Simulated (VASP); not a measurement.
Data:

```
Y
1.0
    1.82839    -3.16686     0.00000
    1.82839     3.16686     0.00000
    0.00000     0.00000     5.64381
Y
2
Cartesian
  1.82839   0.85562   1.41095
  1.82839  -1.05562   4.23286
```

Computed with PBE GGA, VASP's PBE PAW potentials (set 64) (plane waves; VASP 6.6.1). Numerical set-up: 480 eV cut-off, 10×10×6 Γ-centred mesh, first-order Methfessel-Paxton smearing of 0.10 eV, potentials Y_sv.

Question: Which forces act on the atoms, in eV/Å?

Answer: 
```tsv
atom	Fx	Fy	Fz
Y1	0.000	0.313	0.000
Y2	0.000	-0.313	0.000
```

Question: Give the stress tensor in GPa (positive for a compressed cell).

Answer: 
```
-0.89   0.00   0.00
 0.00   0.65   0.00
 0.00   0.00   0.39
```
The pressure is its mean diagonal, 0.05 GPa.

The compound is Y in the hcp structure. This cell was strained or had an atom moved on purpose.
